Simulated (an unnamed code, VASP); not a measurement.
**Y2C: VASP beside the unnamed code**

One calculation is typed for both programs; each brings its own data sets. How far apart do they land? The cell is taken from a series of runs on this material, whose earlier steps may have relaxed, scaled, displaced or heated it; both programs get it as it stands.

Main program and level: unnamed code; plane waves, with VASP 6.6.1 beside it; PBEsol.

## Step 1: The starting structure

The cell holds 3 atoms: 1 C and 2 Y. Its edges and angles: a = 3.501 Å, b = 3.501 Å, c = 28.600 Å, α = 90.0°, β = 90.0°, γ = 120.0°. Vacuum lies along c.

As a file:

```cif
data_structure
_symmetry_space_group_name_H-M 'P 1'
_symmetry_Int_Tables_number 1
_cell_length_a 3.5015
_cell_length_b 3.5015
_cell_length_c 28.6000
_cell_angle_alpha 90.000
_cell_angle_beta 90.000
_cell_angle_gamma 120.000
_cell_volume 303.67
loop_
_atom_site_label
_atom_site_type_symbol
_atom_site_fract_x
_atom_site_fract_y
_atom_site_fract_z
_atom_site_occupancy
C1 C 0.00000 0.00000 0.34965 1
Y2 Y 0.33333 0.66667 0.39660 1
Y3 Y 0.66667 0.33333 0.30270 1
```

## Step 2: unnamed code: zone-centre phonons, PBEsol

The unnamed code runs on its default PAW (the set named soft_2) files.

Second derivatives magnify differences that forces hide, and they need a tight electronic threshold.

Contents of input.yaml:

```yaml
crystal:
  lattice:
    - [3.501497109, 0.0, 0.0]
    - [-1.7507485545, 3.0323854477, 0.0]
    - [0.0, 0.0, 28.6]
  atoms:
    - { symbol: C, position: [0.0, 0.0, 0.3496503497] }
    - { symbol: "Y", position: [0.3333333333, 0.6666666667, 0.3966000098] }
    - { symbol: "Y", position: [0.6666666667, 0.3333333333, 0.3027006896] }
  periodic: [true, true, false]
kpoints:
  mp_grid: { grid: [18, 18, 1] }
hamiltonian:
  xc: pbesol
scf:
  occupations: { method: methfessel_paxton, width: 0.15 }
output:
  eigenvalues: true
phonons:
  method: dfpt
```

On the command line:

```
$ dft run input.yaml --threads 8 --pin off --max-ram 14336MiB --backend cpu --events-out ev --progress --plain --runs-dir out
```

Numbers of over 12 decimals in the logs are rounded to 6 here.

What it wrote:

```text
Warning: crystal.symmetry: narrowed to the stabiliser of the run's FFT grids — unitary ops 12 → 6. A phonons.method: dfpt run fills in the rows of the dynamical matrix that it does not solve by its symmetry operations, which is exact only for operations that map its FFT grids onto themselves: filled in by any other, the frequencies could depend on the order in which like atoms are typed, or, by more than the grids' own error, on where the crystal sits among the grids' points. Excluded: 6 operations. The run can therefore solve more perturbations, solve them on more k-points, or both, and cost more. [rest of the remark cut]
Engine: dft, aarch64-unknown-linux-gnu
Pseudopotentials: kind: paw
Pseudopotential: C, paw, valence charge 4, recommended cutoff 420 eV (normal), C.paw
Pseudopotential: Y, paw, valence charge 11, recommended cutoff 420 eV (normal), Y.paw
Functional definition: PBEsol
  exchange = pbesol_x
  correlation = pbesol_c
Crystal: 3 atoms, lattice volume = 303.672 Å³
Basis set: ecut = 420 eV, 5885 PW (Γ), exchange–correlation on 48×48×384 points (8 copies of the dense FFT grid, shifted against one another)
Bands: 17, of which v1, the nominal top of the filled ones, is band 13 counted from 1 (12 counted from 0)
Symmetry: 12 space group operations
k-points: 91 of 324 (irreducible under 2 space group operations, time reversal used)
Non-local potential: C, projectors of the file, l = 0: 2, l = 1: 2, l = 2: 1
Non-local potential: Y, projectors of the file, l = 0: 3, l = 1: 2, l = 2: 2, l = 3: 1
PAW form: soft (Blöchl's): semilocal exchange-correlation on the pseudo side does not see the compensation charge
PAW frozen core: C, regenerated for the run's functional, and the local potential with it (the file was generated under x = pbe(κ = 0.804, μ = 0.219515), c = pbe(β = 0.066725))
PAW frozen core: Y, regenerated for the run's functional, and the local potential with it (the file was generated under x = pbe(κ = 0.804, μ = 0.219515), c = pbe(β = 0.066725))
PAW one-centre angular grid: C, 110 points (default); XC on 64 Gauss nodes
PAW one-centre angular grid: Y, 590 points (default); XC on 64 Gauss nodes
Initial density: superposition of atomic densities (neutral atoms: chi_scale 0, normalization atom), corrected by the library's trained network
Initial wavefunctions: pseudopotential atomic-orbital guess
Functional: x = pbesol(κ = 0.804, μ = 0.123457), c = pbesol(β = 0.046)
SCF iter   1: F=—  HF=-7836.723505 eV  |F-HF|=—  |Δ(HF+E_count)|=         —  Δρ=4.82e-3  dr2=1.44e-1  ethr=1.77e-3  ⟨swp⟩=9.1  Hψ=11270  notcnv=0
preconditioner: auto → LDOS  [metal: Δε(μ)=0.059 eV  Ē_g=4.530 eV  σ=0.150 eV  W_gap=0.33  n_scr=16 (ndim 8)  ℏωp=6.7 eV  f_vac=0.704  D(μ)=2.59/eV (n_scr^D=10)  β→1.0]
SCF iter   2: F=—  HF=-7836.715809 eV  |F-HF|=—  |Δ(HF+E_count)|=   7.70e-3  S|Δr|=    0.00e0  Δρ=3.91e-3  dr2=7.17e-2  ethr=5.54e-4  ⟨swp⟩=2.6  Hψ=3193  notcnv=0
SCF iter   3: F=—  HF=-7836.702240 eV  |F-HF|=—  |Δ(HF+E_count)|=   1.36e-2  S|Δr|=    0.00e0  Δρ=3.52e-4  dr2=8.74e-4  ethr=2.76e-4  ⟨swp⟩=2.8  Hψ=2257  notcnv=0
SCF iter   4: F=—  HF=-7836.702692 eV  |F-HF|=—  |Δ(HF+E_count)|=   4.52e-4  S|Δr|=    0.00e0  Δρ=3.08e-4  dr2=6.16e-4  ethr=3.36e-6  ⟨swp⟩=3.2  Hψ=3315  notcnv=0
SCF iter   5: F=—  HF=-7836.702598 eV  |F-HF|=—  |Δ(HF+E_count)|=   9.35e-5  S|Δr|=    0.00e0  Δρ=6.47e-5  dr2=4.24e-5  ethr=2.37e-6  ⟨swp⟩=2.8  Hψ=3106  notcnv=0
SCF iter   6: F=—  HF=-7836.702617 eV  |F-HF|=—  |Δ(HF+E_count)|=   1.88e-5  S|Δr|=    0.00e0  Δρ=4.17e-5  dr2=8.96e-6  ethr=1.63e-7  ⟨swp⟩=3.2  Hψ=3253  notcnv=0
SCF iter   7: F=—  HF=-7836.702618 eV  |F-HF|=—  |Δ(HF+E_count)|=   3.32e-7  S|Δr|=    0.00e0  Δρ=9.39e-6  dr2=2.87e-7  ethr=3.45e-8  ⟨swp⟩=3.1  Hψ=3313  notcnv=0
SCF iter   8: F=—  HF=-7836.702733 eV  |F-HF|=—  |Δ(HF+E_count)|=   1.15e-4  S|Δr|=    0.00e0  Δρ=2.84e-6  dr2=3.98e-8  ethr=1.10e-9  ⟨swp⟩=3.5  Hψ=3534  notcnv=0
SCF iter   9: F=—  HF=-7836.702733 eV  |F-HF|=—  |Δ(HF+E_count)|=   2.40e-8  S|Δr|=    0.00e0  Δρ=5.36e-7  dr2=1.19e-9  ethr=1.53e-10  ⟨swp⟩=3.0  Hψ=2952  notcnv=0
SCF iter  10: F=—  HF=-7836.702733 eV  |F-HF|=—  |Δ(HF+E_count)|=   1.04e-9  S|Δr|=    0.00e0  Δρ=9.35e-8  dr2=2.67e-11  ethr=4.58e-12  ⟨swp⟩=3.7  Hψ=3786  notcnv=0
SCF iter  11: F=-7836.702733 eV  HF=-7836.702733 eV  |F-HF|=2.18e-11  |Δ(HF+E_count)|=  4.47e-10  S|Δr|=    0.00e0  Δρ=3.79e-8  dr2=5.83e-12  ethr=1.00e-12  ⟨swp⟩=12.0  Hψ=11523  notcnv=0
SCF 1 converged in 11 iterations: F = -7836.702733 eV  dr2 = 5.83e-12
  greatest PAW one-centre occupation: 0.993 electrons in one spin orbital (limit 2), on the Y atom at site 2 (counted from 0), in its partial waves of l = 0
DFPT response loops at Γ: preconditioner auto → none (partly filled bands, converged f_vac=0.701); β = 0.50; Broyden in place of MSR1
SCF converged after 11 iterations
Stability not checked: this state was not tested for a lower state beside it, because cold or Methfessel-Paxton smearing, or corrected tetrahedra, fill the levels in a way that the test cannot read (fill_not_monotonic; see scf.lower_state_search)
Free energy (F): -7836.702733 eV
Harris-Foulkes:  -7836.702733 eV  (|F-HF|=2.18e-11)
Internal energy: -7836.705985 eV  (E = F + TS)
E sigma→0 (E₀):  -7836.703546 eV
Entropy (-TS):   0.003252 eV (1.084 meV/atom)
Fermi energy:    -3.918425 eV
--- Per-component energies (eV) ---
  E_band       = -567.468489
  E_kinetic    = 700.249958
  E_local      = -33475.646460  (includes V_loc(G=0)·N_el)
  E_nonlocal   = 130.512164
  E_hartree    = 16324.776908
  E_xc         = -391.906348
  E_vxc        = -456.750967  (∫ρ·V_xc dr)
  E_paw        = -5641.725433  (= ΣΔE_a)
  E_vpaw       = -115.387079  (= ΣTr[D̂ρ^β])
  E_aug_tail   = 0.000010  (compensation charges beyond the density's cutoff)
  E_ewald      = 14516.714571
  E_core_change = 0.318646  (= ΣΔE_core)
  E_smearing   = 0.003252  (= −TS)
  E_closure    = 0.000000  (closes the sum)
  Σ components = -7836.702733   (vs F -7836.702733, Δ=0.00e0)
--- Band table (eV; the first three rows and the last of 91) ---
  k-point 0: bands = [... 9 lower, -7.9838, -5.4675, -5.4675, -5.0012, -4.2185, -2.6570, -1.8481, -1.8481]
  k-point 1: bands = [... 9 lower, -7.9125, -5.6774, -5.4526, -4.8140, -4.2091, -2.6198, -2.0274, -1.7882]
  k-point 2: bands = [... 9 lower, -7.7082, -6.0080, -5.4138, -4.5499, -4.1724, -2.5641, -2.3947, -1.6154]
  k-point 90: bands = [... 9 lower, -6.6785, -6.0372, -5.7195, -3.7618, -3.4956, -3.0047, -2.3796, -0.8121]
--- Phonons (Γ-DFPT): 6 representative perturbations + reference, on 91 of 324 k-points (Σ response iterations 29) ---
  ASR residual: 1.373e-4 → 0.000e0 eV/Å²; symmetrization residual: 6.626e-6 eV/Å²
  The last average, over the group as it would stand without the narrowing to the FFT grids, took up to 1.119e-7 eV/Å² of the zone centre's force constants
  ASR residual per site (eV/Å²): 1.37e-4 2.55e-5 2.53e-5
  Γ frequencies (cm⁻¹): 0.00 0.00 0.00 135.04 135.04 211.46 261.92 414.88 414.88
  non-analytic LO–TO correction: not included (Born effective charges unavailable; polar crystals: no LO–TO splitting at Γ)
```

Elapsed: 69 s, on 8 threads of Arm Neoverse V1, shared host; peak memory 2 GiB.

Reading the cycles: dr2 is the Hartree energy of the density residual (eV), the measure of convergence; HF is the Harris–Foulkes estimate of the energy, which meets the free energy F at convergence.

[end of part 1 of 2]

[Lines on the potential files, build, host, timing and source positions are cut from VASP's logs without a mark.]

[Logs are printed without paths, hosts, clocks, repeated set-up lines and the standing remarks that a program may print on its own settings, such as how far it seeks lower states.]

[Hosts, paths, dates, database ids (printed as entryN), source tags and the programs' standing remarks are cut or masked in the printed files.]

[VASP runs that did not converge can be left out without a line of their own.]
